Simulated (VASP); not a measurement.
VASP ran on this input.

### INCAR
```
SYSTEM = PdIn
PREC = Accurate
ENCUT = 400
EDIFF = 1E-6
NELM = 100
ALGO = Normal
LREAL = .FALSE.
LASPH = .TRUE.
ISMEAR = 1
SIGMA = 0.1
GGA = PE
LMAXMIX = 4
LWAVE = .FALSE.
LCHARG = .FALSE.
ISIF = 2
LSORBIT = .TRUE.
MAGMOM = 0 0 0 0 0 0
GGA_COMPAT = .FALSE.
```

POSCAR:
```
PdIn
1
    3.2500000000     0.0000000000     0.0000000000
    0.0000000000     3.2500000000     0.0000000000
    0.0000000000     0.0000000000     3.2500000000
In Pd
1 1
Direct
  0.5000000000   0.5000000000   0.5000000000
  0.0000000000   0.0000000000   0.0000000000
```

KPOINTS:
```
Automatic mesh
0
Gamma
9 9 9
0 0 0
```

POTCAR, in this order: In_d Pd (PBE.64 set). Program: vasp_std.

Output of the run:

**standard output**
```
 POSCAR found type information on POSCAR InPd
 POSCAR found :  2 types and       2 ions
 Reading from existing POTCAR

 -----------------------------------------------------------------------------
|                                                                             |
|     EEEEEEE  RRRRRR   RRRRRR   OOOOOOO  RRRRRR      ###     ###     ###     |
|     E        R     R  R     R  O     O  R     R     ###     ###     ###     |
|     E        R     R  R     R  O     O  R     R     ###     ###     ###     |
|     EEEEE    RRRRRR   RRRRRR   O     O  RRRRRR       #       #       #      |
|     E        R   R    R   R    O     O  R   R                               |
|     E        R    R   R    R   O     O  R    R      ###     ###     ###     |
|     EEEEEEE  R     R  R     R  OOOOOOO  R     R     ###     ###     ###     |
|                                                                             |
|     ERROR: Noncollinear calculations require that VASP is compiled          |
|     without the flag -DNGXhalf and-DNGZhalf.                                |
|     You probably tried to run a noncollinear calculation                    |
|     (LNONCOLLINEAR=T) with the executable vasp_std. Use vasp_ncl            |
|     instead!                                                                |
|                                                                             |
|       ---->  I REFUSE TO CONTINUE WITH THIS SICK JOB ... BYE!!! <----       |
|                                                                             |
 -----------------------------------------------------------------------------
```

### Question
From input and log, find the fault in this run and mend it.

### Answer
The cause: LSORBIT needs the non-collinear program vasp_ncl. VASP stops with an error: ERROR: Noncollinear calculations require that VASP is compiled without the flag -DNGXhalf and-DNGZhalf. You probably tried to run a noncollinear calculation (LNONCOLLINEAR=T) with the executable vasp_std. Use vasp_ncl instead! ----> I REFUSE TO CONTINUE WITH THIS SICK JOB ... BYE!!! <---- To mend it, run vasp_ncl.

The mended run (PBE GGA with spin-orbit coupling, plane waves, VASP's PBE PAW potentials (set 64)) converges, and its OSZICAR ends with
```
   1 F= -.87678674E+01 E0= -.87684806E+01  d E =0.183980E-02  mag=    -0.0000     0.0000    -0.0000
```

The compound is PdIn in the CsCl type structure. The cell was not relaxed at this level.
